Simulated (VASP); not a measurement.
Here is the system:

```cif
data_Li2O
_chemical_formula_sum 'Li2 O1'
_space_group_name_H-M_alt 'P 1'
_space_group_IT_number 1
_cell_length_a 3.26941
_cell_length_b 3.26941
_cell_length_c 3.26941
_cell_angle_alpha 60.000
_cell_angle_beta 60.000
_cell_angle_gamma 60.000
loop_
_space_group_symop_operation_xyz
  'x, y, z'
loop_
_atom_site_label
_atom_site_type_symbol
_atom_site_fract_x
_atom_site_fract_y
_atom_site_fract_z
_atom_site_occupancy
Li1 Li 0.25000 0.25000 0.25000 1
Li2 Li 0.75000 0.75000 0.75000 1
O1 O 0.00000 0.00000 0.00000 1
```

These are PBE GGA, VASP's PBE PAW potentials (set 64) (plane waves; VASP) values and carry that method's errors. Numerical set-up: 600 eV cut-off, 10×10×10 Γ-centred mesh, Gaussian smearing of 0.050 eV, potentials Li_sv O.

Each relaxation starts from this cell; other phases were not tried.

Problem. The cell is relaxed at 5 GPa. What happens?

Solution. The volume per atom goes from 8.24 to 7.77 Å³ (-5.6 %), and the primitive cell shrinks from a = 3.269 to 3.207 Å with its angles still 60°; the conventional cubic cell is then a = b = c = 4.535 Å, α = β = γ = 90.00°, space group Fm-3m. The gap on the mesh goes from 4.97 to 5.08 eV.

Problem. The cell is relaxed at 30 GPa. What happens?

Solution. The volume per atom goes from 8.24 to 6.51 Å³ (-21.0 %), and the primitive cell shrinks from a = 3.269 to 3.022 Å with its angles still 60°; the conventional cubic cell is then a = b = c = 4.2742 Å, α = β = γ = 90.00°, space group Fm-3m. The gap on the mesh goes from 4.97 to 5.40 eV.

Failed runs are left out, and for metals the shear rows, which the mesh's noise covers.

The compound is Li2O in the antifluorite structure.
